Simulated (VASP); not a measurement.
Here is the system, in a cell already compressed to about 5 GPa:

```xyz
6
Lattice="1.6047 -2.7795 0.0000 1.6047 2.7795 0.0000 0.0000 0.0000 12.2359" Properties=species:S:1:pos:R:3 pbc="T T T"
W      1.6047     0.9265     3.0590
W      1.6047    -0.9265     9.1769
Se     1.6047     0.9265    10.8545
Se     1.6047    -0.9265     4.7366
Se     1.6047    -0.9265     1.3814
Se     1.6047     0.9265     7.4994
```

All values below come from LDA (Ceperley-Alder, Perdew-Zunger), VASP's LDA PAW potentials (set 64) (plane waves; VASP). Numerical set-up: 500 eV cut-off, 8×8×2 Γ-centred mesh, Gaussian smearing of 0.050 eV, potentials W_sv Se.

Energy and stress use the plane-wave basis of the starting cell.

Problem. The ions, cell shape and volume at an external pressure of 10.0 GPa are relaxed. Predict the relaxed structure.

Solution. 
```xyz
6
Lattice="1.5851 -2.7455 0.0000 1.5851 2.7455 0.0000 0.0000 0.0000 11.9735" Properties=species:S:1:pos:R:3 pbc="T T T"
W      1.5851     0.9152     2.9934
W      1.5851    -0.9152     8.9801
Se     1.5851     0.9152    10.6635
Se     1.5851    -0.9152     4.6768
Se     1.5851    -0.9152     1.3099
Se     1.5851     0.9152     7.2966
```
Space group P6_3/mmc (194), at a tolerance of 0.03 Å.

Problem. How do energy and volume change from the first to the last step?

Solution. The energy (σ→0) changes by +38.0 meV/atom and the volume by -4.5 %, in 9 ionic steps.

The compound is WSe2 in the 2H layered structure. This run relaxes it under an external pressure of 10 GPa. Symmetry was kept, so distortions that lower it aren't found.
